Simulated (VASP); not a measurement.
# SrMg (Fd-3m) in VASP: a series of runs, part 2 of 2

VASP 6.6.1.

## (3) Relaxation of cell and atoms, PBE

This run uses another cell than the first one, of 33.48 Å³/atom, 0.974 times its volume.

Contents of INCAR:

```
SYSTEM = SrMg
PREC     = Accurate       ! precision mode
ENCUT    = 600            ! plane-wave cutoff, eV
EDIFF    = 1E-7           ! SCF threshold, eV
ISMEAR   = 0              ! smearing method
SIGMA    = 0.1            ! smearing width, eV
LREAL    = .FALSE.        ! projectors in reciprocal space
LASPH    = .TRUE.         ! aspherical terms in the spheres
NELM     = 100            ! most SCF steps
ALGO     = Normal         ! electronic algorithm
ISIF     = 3              ! what is computed and relaxed
LWAVE    = .FALSE.        ! write WAVECAR
LCHARG   = .FALSE.        ! write CHGCAR
GGA      = PE             ! functional
IBRION   = 2              ! ionic algorithm
NSW      = 100            ! ionic steps
EDIFFG   = -0.01          ! ionic threshold
```

Contents of KPOINTS:

```
Automatic mesh
0
G
  10 10 10
  0 0 0
```

Contents of POSCAR:

```
SrMg
1.0
    0.0000000000      4.0608766278      4.0608766278
    4.0608766278      0.0000000000      4.0608766278
    4.0608766278      4.0608766278      0.0000000000
Sr Mg
2 2
Direct
    0.5000000000      0.5000000000      0.5000000000
    0.7500000000      0.7500000000      0.7500000000
    0.0000000000      0.0000000000      0.0000000000
    0.2500000000      0.2500000000      0.2500000000
```

Potentials or basis: VASP PAW PBE potentials, release 64 (Sr_sv, Mg).

Launch:

```console
> cat potpaw_PBE.64/Sr_sv/POTCAR potpaw_PBE.64/Mg/POTCAR > POTCAR
> mpirun -np 1 vasp_std > vasp.out
```

OUTCAR:

```text
SYSTEM = SrMg
   PREC = Accurate
   ENCUT = 600
   EDIFF = 1E-7
   ISMEAR = 0
   LREAL = .FALSE.
   LASPH = .TRUE.
   NELM = 100
   ISIF = 3
   GGA = PE
   IBRION = 2
   NSW = 100
   EDIFFG = -0.01

 ion  position               nearest neighbor table
   1  0.500  0.500  0.500-   2 3.52   4 3.52   4 3.52   4 3.52   4 3.52   2 3.52   2 3.52   2 3.52
                             3 4.06   3 4.06   3 4.06   3 4.06   3 4.06   3 4.06
   2  0.750  0.750  0.750-   1 3.52   3 3.52   1 3.52   1 3.52   1 3.52   3 3.52   3 3.52   3 3.52
                             4 4.06   4 4.06   4 4.06   4 4.06   4 4.06   4 4.06
   3  0.000  0.000  0.000-   2 3.52   4 3.52   2 3.52   2 3.52   2 3.52   4 3.52   4 3.52   4 3.52
                             1 4.06   1 4.06   1 4.06   1 4.06   1 4.06   1 4.06
   4  0.250  0.250  0.250-   1 3.52   3 3.52   3 3.52   3 3.52   3 3.52   1 3.52   1 3.52   1 3.52
                             2 4.06   2 4.06   2 4.06   2 4.06   2 4.06   2 4.06

  LATTYP: Found a face centered cubic cell.
 ALAT       =     8.1217532556

  Lattice vectors:

 A1 = (   0.0000000000,   4.0608766278,   4.0608766278)
 A2 = (   4.0608766278,   0.0000000000,   4.0608766278)
[... 187 lines left out ...]

  FORCE on cell =-STRESS in cart. coord.  units (eV):
  Direction    XX          YY          ZZ          XY          YZ          ZX
  --------------------------------------------------------------------------------------
  -------------------------------------------------------------------------------------
  Total        0.4524932      0.4524932      0.4524932     -0.0000000      0.0000000     -0.0000000
  in kB        5.4129408      5.4129408      5.4129408     -0.0000000      0.0000000     -0.0000000
  external PRESSURE =       5.4129408 kB  Pullay stress =       0.0000000 kB
[... 63 lines left out ...]
--------------------------------------- Ionic step        3  -------------------------------------------

 number of electron      24.0000000 magnetization

 Free energy of the ion-electron system (eV)
  ---------------------------------------------------
  ext. energy  EPLUGINS =         0.00000000
  ---------------------------------------------------
  free energy    TOTEN  =        -6.14693729 eV

  energy without entropy =       -6.13779395  energy(sigma->0) =       -6.14236562

 E-fermi :   2.1590     XC(G=0):  -8.1420

 val. band max:        2.1560996070   @ k =   0.5000   0.3000   0.0000
 cond. band min:       2.1685138507   @ k =   0.4000   0.4000   0.0000
 fundamental gap:      0.0124142437
 Fermi energy:         2.1589895140

 k-point     1 :       0.0000    0.0000    0.0000
  band No.  band energies     occupation
      1     -34.1141      2.00000
      2     -34.0176      2.00000
      3     -16.2491      2.00000
      4     -16.2491      2.00000
      5     -16.2491      2.00000
      6     -15.9640      2.00000
[... 433 lines left out ...]
      3     -16.3086      2.00000
      4     -16.3056      2.00000
      5     -16.1777      2.00000
      6     -16.0462      2.00000
[... 8 lines left out ...]
     15       3.7860      0.00000
     16       3.9024      0.00000

 [... further k-points ...]
[... 5 lines left out ...]
  --------------------------------------------------------------------------------------
  -------------------------------------------------------------------------------------
  Total       -0.0062049     -0.0062049     -0.0062049      0.0000000      0.0000000      0.0000000
  in kB       -0.0722713     -0.0722713     -0.0722713      0.0000000      0.0000000      0.0000000
  external PRESSURE =      -0.0722713 kB  Pullay stress =       0.0000000 kB
[... 19 lines left out ...]
  FREE ENERGIE OF THE ION-ELECTRON SYSTEM (eV)
  ---------------------------------------------------
  free  energy   TOTEN  =        -6.1469372916 eV

  energy  without entropy=       -6.1377939532  energy(sigma->0) =       -6.14236562

 reached required accuracy - stopping structural energy minimisation
```

CONTCAR:

```text
SrMg
   1.00000000000000
     0.0000000000000000    4.0971708229018731    4.0971708229018731
     4.0971708229018731    0.0000000000000000    4.0971708229018731
     4.0971708229018731    4.0971708229018731   -0.0000000000000000
  Sr              Mg
     2     2
Direct
     0.5000000000000000    0.5000000000000000    0.5000000000000000
     0.7500000000000000    0.7500000000000000    0.7500000000000000
     0.0000000000000000    0.0000000000000000    0.0000000000000000
     0.2500000000000000    0.2500000000000000    0.2500000000000000

  0.00000000E+00  0.00000000E+00  0.00000000E+00
  0.00000000E+00  0.00000000E+00  0.00000000E+00
  0.00000000E+00  0.00000000E+00  0.00000000E+00
  0.00000000E+00  0.00000000E+00  0.00000000E+00
```

Wall time 12 min (1 thread of AMD EPYC 9R45, shared host); peak memory 0.39 GiB.

What came out:

```yaml
Free_energy: -6.1469 eV
Relaxed_volume: 34.39 Å³/atom
Relaxed_cell: a = 5.794 Å, b = 5.794 Å, c = 5.794 Å, α = 60.00°, β = 60.00°, γ = 60.00°
Space_group_after_relaxing_to_0.05_Å: Fd-3m (No. 227)
Energy_gained_by_relaxing: 1.5 meV/atom
Ionic_steps: 3
Pressure_after_relaxing: 0.0 GPa
Band_gap_on_the_k_mesh: zero (band 12 reaches 2.52 eV, above the bottom of band 13 at 1.93 eV)
```

The path:
| step | energy change (eV) | largest force (eV/Å) | pressure (GPa) | volume (Å³) |
| --- | --- | --- | --- | --- |
| 1 | 0.0000 | 0.0000 | 0.54 | 133.93 |
| 2 | -0.0051 | 0.0000 | 0.20 | 136.14 |
| 3 | -0.0059 | 0.0000 | -0.01 | 137.56 |

Final structure:
```xyz
4
Lattice="0.0000 4.0972 4.0972 4.0972 0.0000 4.0972 4.0972 4.0972 0.0000" Properties=species:S:1:pos:R:3 pbc="T T T"
Sr    4.0972    4.0972    4.0972
Sr    6.1458    6.1458    6.1458
Mg    0.0000    0.0000    0.0000
Mg    2.0486    2.0486    2.0486
```

Levels at points of the mesh, in eV from the Fermi level:
| k point | band 9 | band 10 | band 11 | band 12 | band 13 | band 14 | band 15 | band 16 |
| --- | --- | --- | --- | --- | --- | --- | --- | --- |
| (0.00, 0.00, 0.00) | -4.90 | 0.36 | 0.36 | 0.36 | 0.67 | 0.67 | 0.84 | 0.84 |
| (0.50, 0.00, 0.00) | -3.30 | -2.86 | -0.46 | -0.46 | 1.06 | 1.27 | 1.35 | 1.35 |
| (0.50, 0.50, 0.00) | -2.78 | -2.78 | -0.48 | -0.48 | -0.11 | -0.11 | 1.97 | 1.97 |
